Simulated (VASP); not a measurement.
VASP runs on Ru₃Rh (space group P6_3/mmc) share one base input (PBEsol GGA, plane waves, VASP's PBE PAW potentials (set 64)) and change the settings named in each case.

File KPOINTS:
```
Regular mesh
0
G
 5 5 5
```

File POSCAR:
```
Ru3Rh
1
    5.3956370000     0.0000000000     0.0000000000
   -2.6978190000     4.6727590000     0.0000000000
    0.0000000000     0.0000000000     4.2729920000
Ru Rh
6 2
Direct
  0.1666400000   0.3332800000   0.2500000000
  0.8333600000   0.6667200000   0.7500000000
  0.8333600000   0.1666400000   0.7500000000
  0.1666400000   0.8333600000   0.2500000000
  0.6667200000   0.8333600000   0.2500000000
  0.3332800000   0.1666400000   0.7500000000
  0.3333330000   0.6666670000   0.7500000000
  0.6666670000   0.3333330000   0.2500000000
```

### INCAR
```
! general
SYSTEM   =  Ru3Rh
PREC     =  Accurate
ENCUT    =  300
LREAL    =  .FALSE.
LASPH    =  .TRUE.

! electronic loop
EDIFF    =  1E-6
NELM     =  100
ALGO     =  Normal
LMAXMIX  =  4

! smearing
ISMEAR   =  0
SIGMA    =  0.136

! functional
GGA      =  PS

! ions
ISIF     =  2

! output
LWAVE    =  .FALSE.
LCHARG   =  .FALSE.
```

POTCAR, in this order: Ru_pv Rh_pv (PBE.64 set). Program: vasp_std.

| change | E(σ→0) (eV/atom) | pressure (GPa) | largest force (eV/Å) | −TS (eV) |
|---|---|---|---|---|
| base run | -9.6779 | -3.71 | 0.050 | -0.0538 |
| GGA removed, POTCAR Ru_pv Rh_pv (LDA.64 set) | -10.1984 | -8.92 | 0.047 | -0.0540 |
| GGA_COMPAT = .FALSE., LNONCOLLINEAR = .TRUE., LSORBIT = .TRUE., MAGMOM = 0.0 0.0 0.0 0.0 0.0 0.0 0.0 0.0 0.0 0.0 0.0 0.0 0.0 0.0 0.0 0.0 0.0 0.0 0.0 0.0 0.0 0.0 0.0 0.0, program vasp_ncl | -9.8145 | -3.47 | 0.050 | -0.0543 |
| KPOINTS 1×1×1 Γ-centred mesh | -9.1453 | 7.55 | 0.135 | -0.3064 |
 Energies of different potentials or functionals have different zeros.

The structure comes from a computed database's Ru3Rh entry (P6_3/mmc); how it stands against other phases isn't given here. The cell was not relaxed at this level, its lattice was scaled by up to 2.5 %.
